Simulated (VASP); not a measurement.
# MgCl₂, harmonic vibrations of a molecule: which settings are enough?

MgCl₂, molecule in box, 3 atoms in the cell. PBE, harmonic vibrations; PAW potentials Cl, Mg (PBE set). VASP 6.6.1.

Wanted: frequencies followed through the series within 10 cm⁻¹; zero-point energy within 0.003 eV.

Frequencies followed through the series: the series on displacements ran at EDIFF 1e-06, whose force noise it holds too.

The series start from Force threshold of the relaxation (eV/Å): -0.005; Electronic threshold EDIFF (eV): 1e-7; Cutoff ENCUT (eV): 300; Displacements per direction (NFREE): 2; Displacement POTIM (Å): 0.015; Method: IBRION 5; Precision mode and projectors: Accurate. Each series keeps the choices made before it, and each single choice may use up half of a tolerance. Times cover all steps of a run.

## Force threshold of the relaxation (eV/Å)

| Force threshold of the relaxation (eV/Å) | Frequencies followed through the series, largest deviation (cm⁻¹) | Zero-point energy (eV) | Time (s) |
|---|---|---|---|
| -0.05 | 3 | 0.0696 | 376 |
| -0.02 | 3 | 0.0696 | 402 |
| -0.01 | 3 | 0.0696 | 381 |
| -0.005 (reference) | 0 | 0.0695 | 2790 |
| -0.002 | no result | no result | 2619 |

Chosen: -0.05, the loosest value from which every tighter one stays within half of the tolerance (runs without a result left aside).

The chosen run and the next tighter one took the same steps, so the threshold itself isn't tested here.

## Electronic threshold EDIFF (eV)

| Electronic threshold EDIFF (eV) | Frequencies followed through the series, largest deviation (cm⁻¹) | Zero-point energy (eV) | Time (s) |
|---|---|---|---|
| 0.0001 | 10 | 0.0696 | 156 |
| 1e-5 | 5 | 0.0687 | 200 |
| 1e-6 | 2 | 0.0694 | 293 |
| 1e-7 | 0 | 0.0696 | 376 |
| 1e-8 (reference) | 0 | 0.0696 | 414 |

Chosen: 1e-6, the loosest value from which every tighter one stays within half of the tolerance.

## Cutoff ENCUT (eV)

| Cutoff ENCUT (eV) | Frequencies followed through the series, largest deviation (cm⁻¹) | Zero-point energy (eV) | Time (s) |
|---|---|---|---|
| 250 | 8 | 0.0693 | 228 |
| 300 | 6 | 0.0694 | 293 |
| 350 | 0 | 0.0695 | 380 |
| 400 (reference) | 0 | 0.0695 | 466 |

Chosen: 350.

## Displacements per direction (NFREE)

| Displacements per direction (NFREE) | Frequencies followed through the series, largest deviation (cm⁻¹) | Zero-point energy (eV) | Time (s) |
|---|---|---|---|
| 1 | 1 | 0.0697 | 232 |
| 2 | 1 | 0.0695 | 380 |
| 4 (reference) | 0 | 0.0696 | 644 |

Chosen: 1.

A joint check of all choices isn't shown.

## The input

INCAR.step1:
```
  PREC = Accurate
  ENCUT = 350
  EDIFF = 1E-8
  ISMEAR = 0
  SIGMA = 0.01
  ISYM = 0
  LREAL = False
  LASPH = True
  NELM = 100
  ALGO = Normal
  LWAVE = False
  LCHARG = False
  IBRION = 2
  NSW = 150
  ISIF = 2
  EDIFFG = -0.05
  POTIM = 0.5
```

INCAR.step2:
```
  PREC = Accurate
  ENCUT = 350
  EDIFF = 1E-6
  ISMEAR = 0
  SIGMA = 0.01
  ISYM = 0
  LREAL = False
  LASPH = True
  NELM = 100
  ALGO = Normal
  LWAVE = False
  LCHARG = False
  IBRION = 5
  NFREE = 1
  POTIM = 0.015
  NSW = 1
```

KPOINTS:
```
k-points
0
Gamma
  1 1 1
```

POSCAR.step1:
```
MgCl2
1.0
   10.0000000000      0.0000000000      0.0000000000
    0.0000000000     14.0000000000      0.0000000000
    0.0000000000      0.0000000000     10.0000000000
Cl Mg
2 1
Direct
    0.5480150000      0.6489714300      0.5507400000
    0.4545850000      0.3540285700      0.4560600000
    0.5010850000      0.5015428600      0.5033500000
```

Commands (each step's output is kept before the next begins):
```
cat potpaw_PBE.64/Cl/POTCAR potpaw_PBE.64/Mg/POTCAR > POTCAR
cp INCAR.step1 INCAR
cp POSCAR.step1 POSCAR
mpirun -np 4 vasp_gam > vasp.out
cp CONTCAR POSCAR
cp INCAR.step2 INCAR
mpirun -np 4 vasp_gam > vasp.out
```

The chosen input took VASP 6.6.1 232 s on 4 cores (Intel Xeon Platinum 8375C @ 2.90GHz (Ice Lake)), a shared host.

## An input that fails: atoms not relaxed before the vibrations

It runs to its end, but against the unchanged starting input it is off by 16 cm⁻¹ in the frequencies followed through the series, 0.0003 eV in the zero-point energy.

Changes against the starting input:
```
(step 1)
- NSW = 150
- EDIFFG = -0.005
+ NSW = 1
+ EDIFFG = -0.5
```
